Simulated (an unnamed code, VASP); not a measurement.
# Cross-check of Te2Mo between VASP and the unnamed code, part 2 of 2

One calculation is typed for both programs; each brings its own data sets. How far apart do they land? Of the first pair: The structure shown is the start of the unnamed-code relaxation below; VASP solves that cell, so the two are compared at the walk's first step.

VASP 6.6.1 and the unnamed code.

So far: Starting point; the unnamed code: relaxation, PBE; VASP: single point, PBE, start cell, pair 1.

## Step 3: VASP: single point, PBE, start cell, pair 1 (continued)

Level of this step: PBE, no spin polarisation; plane waves and PAW (Mo_sv, Te) (VASP).

Numbers of over 12 decimals in the logs are rounded to 6 here.

Parts of OUTCAR (step 3):

```text
ion  position               nearest neighbor table
   1  0.333  0.667  0.500-   2 2.99   3 2.99   2 2.99   3 2.99   2 2.99   3 2.99
   2  0.667  0.333  0.555-   1 2.99   1 2.99   1 2.99
   3  0.667  0.333  0.445-   1 2.99   1 2.99   1 2.99

  LATTYP: Found a hexagonal cell.
 ALAT       =     3.9606500000
 C/A-ratio  =     8.8116849507

 Subroutine GETGRP returns: Found 12 space group operations
 (whereof 12 operations were pure point group operations)

The static configuration has the point symmetry D_3h.

 Found      7 irreducible k-points:

   k-points           NKPTS =      7   k-points in BZ     NKDIM =      7   number of bands    NBANDS=     19

   dimension x,y,z NGX =    28 NGY =   28 NGZ =  240
   dimension x,y,z NGXF=    56 NGYF=   56 NGZF=  480

   ENCUT  =  400.0 eV  29.40 Ry    5.42 a.u.   6.46  6.46 56.91*2*pi/ulx,y,z

   NELECT =      26.0000    total number of electrons

 k-points in reciprocal lattice and weights: Automatic mesh
   0.00000000  0.00000000  0.00000000       0.028
   0.16666667 -0.00000000  0.00000000       0.167
   0.33333333 -0.00000000  0.00000000       0.167
   0.50000000  0.00000000  0.00000000       0.083
   0.16666667  0.16666667  0.00000000       0.167
   0.33333333  0.16666667  0.00000000       0.333
   0.33333333  0.33333333  0.00000000       0.056

 dipolmoment           0.000000      0.000000     -0.000000 electrons x Angstroem

 average (electrostatic) potential at core
       1 -84.8592       2 -97.0178       3 -97.0178

 E-fermi :  -2.6218

 k-point     1 :       0.0000    0.0000    0.0000
  band No.  band energies     occupation
    ...
      9      -4.2606      2.00000
     10      -4.0775      2.00000
     11      -3.7430      2.00000
     12      -3.7430      2.00000
     13      -3.0296      2.00000
     14      -1.0122      0.00000
     15      -1.0122      0.00000
     16      -0.9234      0.00000
     17      -0.9234      0.00000
     18       0.7918      0.00000
    ...

 k-point     2 :       0.1667   -0.0000    0.0000
  band No.  band energies     occupation
    ...
      9      -4.5923      2.00000
     10      -4.0966      2.00000
     11      -4.0416      2.00000
     12      -3.6756      2.00000
     13      -3.1699      2.00000
     14      -1.5970      0.00000
     15      -1.5238      0.00000
     16      -1.2921      0.00000
     17      -0.8154      0.00000
     18       1.4953      0.00000
    ...

 k-point     3 :       0.3333   -0.0000    0.0000
  band No.  band energies     occupation
    ...
      9      -5.5853      2.00000
     10      -4.5141      2.00000
     11      -4.0699      2.00000
     12      -3.7389      2.00000
     13      -3.4239      2.00000
     14      -1.8656      0.00000
     15      -1.8489      0.00000
     16      -1.1075      0.00000
     17      -0.5684      0.00000
     18       1.6410      0.00000
    ...

  Total       -8.4898219     -8.4898193     -8.7160109      0.0000000      0.0000000      0.0000000
  in kB      -28.6893187    -28.6893101    -29.4536702      0.0000000      0.0000000      0.0000000
  external PRESSURE =     -28.9440997 kB  Pullay stress =       0.0000000 kB

  energy-cutoff  :      400.00
  volume of cell :      474.12
      direct lattice vectors                 reciprocal lattice vectors
     3.960650000  0.000000000  0.000000000     0.252483809  0.145771617  0.000000000
    -1.980325000  3.430023000  0.000000000     0.000000000  0.291543235  0.000000000
     0.000000000  0.000000000 34.900000000     0.000000000  0.000000000  0.028653295

 POSITION                                       TOTAL-FORCE (eV/Angst)
 -----------------------------------------------------------------------------------
     -0.00000      2.28668     17.45000        -0.000000     -0.000000      0.000000
      1.98032      1.14334     19.38355         0.000000      0.000000     -2.226124
      1.98032      1.14334     15.51645         0.000000      0.000000      2.226124
 -----------------------------------------------------------------------------------
    total drift:                                0.000000     -0.000006     -0.000000

  FREE ENERGIE OF THE ION-ELECTRON SYSTEM (eV)
  ---------------------------------------------------
  free  energy   TOTEN  =       -16.6609132845 eV

  energy  without entropy=      -16.6609132726  energy(sigma->0) =      -16.66091328

 vacuum level on the upper side and lower side of the slab         2.050         2.050

 total charge
# of ion       s       p       d       tot
------------------------------------------
    1        2.205   6.069   3.689  11.962
    2        1.387   1.870   0.027   3.284
    3        1.387   1.870   0.027   3.284
--------------------------------------------------
tot          4.979   9.809   3.743  18.531

[... 3 further parts left out ...]
```

This run has no spin polarisation, so a moment on Mo, if there is one, isn't seen.

## Step 4: Differences

Known differences besides the potentials themselves: the unnamed code cuts the interaction across the vacuum, VASP repeats the sheet with a dipole correction (LDIPOL); the data sets hold 46 valence electrons in the unnamed code (on its PAW soft_1 files) and 26 in VASP; the cutoff is 420 eV in the unnamed code and 400 eV in VASP. Total energies have different zeros and are not compared.

Forces (eV/Å; atoms numbered as in POSCAR):

```tsv
atom	unnamed code x, y, z	VASP x, y, z
Mo1	0.000, 0.000, 0.000	0.000, 0.000, 0.000
Te2	0.000, 0.000, -2.232	0.000, 0.000, -2.226
Te3	0.000, 0.000, 2.232	0.000, 0.000, 2.226
```

The forces differ by 2.8 meV/Å r.m.s., which is 0.3 % of the r.m.s. force of 1.049 eV/Å (both taken over all components). Where the cell holds vacuum, a pressure given here is an average over it and none of the material.

## Step 5: unnamed code: relaxation, PBE

This run makes the geometry at which the two programs are then compared.

The structure compared here is the end of the unnamed-code relaxation.

This is the run of step 2 again, met here at its other cell.

## Step 6: VASP: single point, PBE, relaxed cell, pair 2

The same cell, functional, mesh and smearing now go to VASP, with its own data sets.

INCAR

```
SYSTEM = Te2Mo
PREC = Accurate
ENCUT = 400
EDIFF = 1E-06
NELM = 120
ISMEAR = -1
SIGMA = 0.02
LREAL = .FALSE.
ALGO = Normal
GGA = PE
NBANDS = 19
LASPH = .TRUE.
LORBIT = 11
LWAVE = .FALSE.
LCHARG = .FALSE.
ISIF = 2
LDIPOL = .TRUE.
IDIPOL = 3
DIPOL = 0.5 0.5 0.5
LVHAR = .TRUE.
GGA_COMPAT = .FALSE.
EFERMI = MIDGAP
NELMDL = -8
```

POSCAR

```
Te2Mo
1.0
    3.5551949043      0.0000000000      0.0000000000
   -1.7775974521      3.0788891025      0.0000000000
    0.0000000000      0.0000000000     34.9000000000
Mo Te
1 2
Direct
    0.3333333333      0.6666666667      0.5000000000
    0.6666666666      0.3333333334      0.5517975897
    0.6666666666      0.3333333334      0.4482024103
```

KPOINTS

```
Automatic mesh
0
Gamma
6 6 1
0 0 0
```

The projector-augmented-wave data sets are Mo_sv and Te (PBE family, release 64).

Run with:

```console
$ mpirun -np 1 vasp_std
```

The log of the run:

```text
[... set-up lines as in an earlier step ...]
 entering main loop
       N       E                     dE             d eps       ncg     rms          rms(c)
DAV:   1     0.115891293296E+03    0.11589E+03   -0.10876E+04   378   0.797E+02
DAV:   2    -0.942890154691E+01   -0.12532E+03   -0.12265E+03   411   0.169E+02
DAV:   3    -0.185248271096E+02   -0.90959E+01   -0.90234E+01   385   0.426E+01
DAV:   4    -0.187001723797E+02   -0.17535E+00   -0.17494E+00   384   0.608E+00
[...]
DAV:  24    -0.180208186044E+02   -0.34287E-05   -0.66544E-08   207   0.897E-04    0.430E-04
DAV:  25    -0.180208199770E+02   -0.13726E-05   -0.23816E-08   185   0.445E-04    0.153E-04
DAV:  26    -0.180208205041E+02   -0.52705E-06   -0.10166E-08   163   0.254E-04
   1 F= -.18020821E+02 E0= -.18020821E+02  d E =-.266814E-12
```

Parts of OUTCAR (step 6):

```text
  Total       -0.1072324     -0.1072324     -0.0380386     -0.0000000      0.0000000     -0.0000000
  in kB       -0.4497317     -0.4497317     -0.1595335     -0.0000000      0.0000000     -0.0000000
  external PRESSURE =      -0.3529990 kB  Pullay stress =       0.0000000 kB

 POSITION                                       TOTAL-FORCE (eV/Angst)
 -----------------------------------------------------------------------------------
     -0.00000      2.05259     17.45000         0.000000     -0.000000      0.000000
      1.77760      1.02630     19.25774        -0.000000      0.000000      0.019896
      1.77760      1.02630     15.64226        -0.000000      0.000000     -0.019896
 -----------------------------------------------------------------------------------
    total drift:                                0.000001     -0.000000     -0.000000

  FREE ENERGIE OF THE ION-ELECTRON SYSTEM (eV)
  ---------------------------------------------------
  free  energy   TOTEN  =       -18.0208205041 eV

  energy  without entropy=      -18.0208205041  energy(sigma->0) =      -18.02082050

[... 1 part as in an earlier step ...]

[... 2 further parts left out ...]
[key lines of the parts left out:]
E-fermi :  -1.8188
```

## Step 7: Differences

What differs besides the data sets and the points named for the pairs above, as far as they apply: the data sets hold 46 valence electrons in the unnamed code (on its PAW soft_1 files) and 26 in VASP. Total energies have different zeros and are not compared.

Compared:

```tsv
quantity	unnamed code	VASP	difference
gap on the k mesh (eV)	1.076	1.075	+0.001
```

The largest component of a force difference here is 15 meV/Å. A gap on the mesh is an upper bound, since the band edges may lie between its points. Where the cell holds vacuum, a pressure given here is an average over it and none of the material.

## Step 8: Outcome

| Item | Value |
| --- | --- |
| r.m.s. force difference (single point, PBE, start cell, pair 1) | 0.27 % of the r.m.s. force |
| difference in gap on the k mesh (single point, PBE, relaxed cell, pair 2) | 9.6e-4 eV |
| r.m.s. force difference (single point, PBE, relaxed cell, pair 2) | 6.9 meV/Å |

What this shows: The r.m.s. force difference is 6.9 meV/Å (single point, PBE, relaxed cell, pair 2), within the 12 meV/Å picked in this series as the mark of a large difference. The data sets hold unlike numbers of valence electrons (46 in the unnamed code and 26 in VASP), so part of the differences may come from the potentials. Such differences can come from data sets, numerical settings and the points named under the comparisons, not from the functional's error against experiment.

[Lines on the potential files, build, host, timing and source positions are cut from VASP's logs without a mark.]

[Logs are printed without paths, hosts, clocks, repeated set-up lines and the standing remarks that a program may print on its own settings, such as how far it seeks lower states.]

[Hosts, paths, dates, database ids (printed as entryN), source tags and the programs' standing remarks are cut or masked in the printed files.]

[VASP runs that did not converge can be left out without a line of their own.]
